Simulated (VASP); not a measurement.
Calculation: PBE GGA, VASP's PBE PAW potentials (set 64) (plane waves; VASP 6.6.1).

VASP ran on this input.

### POSCAR
```
MnAs
1
    1.7939632691    -3.1072350638     0.0000000000
    1.7939632691     3.1072350638     0.0000000000
    0.0000000000     0.0000000000     5.4078672948
Mn As
2 2
Direct
  0.0000000000   0.0000000000   0.5000000000
  0.0000000000   0.0000000000   0.0000000000
  0.3333330000   0.6666670000   0.2500000000
  0.6666670000   0.3333330000   0.7500000000
```

### INCAR
```
SYSTEM = MnAs
PREC = Accurate
ENCUT = 500
EDIFF = 1E-6
NELM = 100
ALGO = Normal
LREAL = .FALSE.
LASPH = .TRUE.
ISMEAR = 1
SIGMA = 0.1
GGA = PE
LMAXMIX = 4
ISPIN = 2
MAGMOM = 2.9 2.9 -0.1 -0.1
LORBIT = 10
LWAVE = .FALSE.
LCHARG = .FALSE.
IBRION = 2
ISIF = 3
NSW = 40
EDIFFG = -0.02
PSTRESS = 100
```

**KPOINTS**
```
Automatic mesh
0
Gamma
10 10 6
```

POTCAR, in this order: Mn_pv As (PBE.64 set). Program: vasp_std.

**Question.** What will the output report for the number of irreducible k-points (NKPTS), largest plane-wave count, number of space-group operations, FFT grid (NGX, NGY, NGZ)?

**Answer.** 
```yaml
number of irreducible k-points (NKPTS): 56
largest_plane_wave_count: 1580
number_of_space_group_operations: 24
FFT grid (NGX, NGY, NGZ): 28 × 28 × 40
```

The compound is MnAs in the NiAs type structure. This run relaxes it under an external pressure of 10 GPa. Symmetry was kept, so distortions that lower it aren't found.
